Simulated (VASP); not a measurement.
Here is the system:

```yaml
crystal:
  lattice:
    - [-1.91325, 1.91325, 6.20864]
    - [1.91325, -1.91325, 6.20864]
    - [1.91325, 1.91325, -6.20864]
  atoms:
    - { symbol: Sr, position: [0.64363, 0.64363, 0.00000] }
    - { symbol: Pr, position: [0.35916, 0.35916, 0.00000] }
    - { symbol: V, position: [0.00192, 0.00192, 0.00000] }
    - { symbol: O, position: [0.99412, 0.49412, 0.50000] }
    - { symbol: O, position: [0.49412, 0.99412, 0.50000] }
    - { symbol: O, position: [0.83610, 0.83610, 0.00000] }
    - { symbol: O, position: [0.17096, 0.17096, 0.00000] }
```

Level of theory: PBEsol GGA, VASP's PBE PAW potentials (set 64) (plane waves; VASP). Numerical set-up: 520 eV cut-off, 13×13×13 Γ-centred mesh, tetrahedra with Blöchl corrections, potentials Sr_sv Pr_3 V_sv O.

The 4f electrons are frozen in the core of the lanthanide potential, so 4f levels, which can set the real gap, and their magnetism are missing. The run is spin-polarised and starts with the V moment pointing down, so the sign of the moments is only a choice of direction. With one V per cell, all V moments are parallel; antiferromagnetic orders weren't tried here.

Task: Estimate the cell moment, energy per atom (σ→0), band gap (on the k-mesh) with the smallest direct gap where there is one.

Result: 
The band gap (on the k-mesh) is none (metal, semimetal or under 0.01 eV) and the cell moment comes out as -1.87 μB. The energy per atom (σ→0) is -8.273 eV/atom.

Task: Give the moment on each site (PAW-sphere projection).

Result: 
| site | moment (μB) |
|---|---|
| Sr1 | -0.01 |
| Pr2 | -0.04 |
| V3 | -1.59 |
| O4 | 0.01 |
| O5 | 0.01 |
| O6 | -0.01 |
| O7 | -0.01 |

Total energies compare only between runs with the same potentials, cut-off and functional.

The structure comes from a computed database's SrPrVO4 entry (I4mm); how it stands against other phases isn't given here. It was relaxed first, which changed the volume by -6 %.
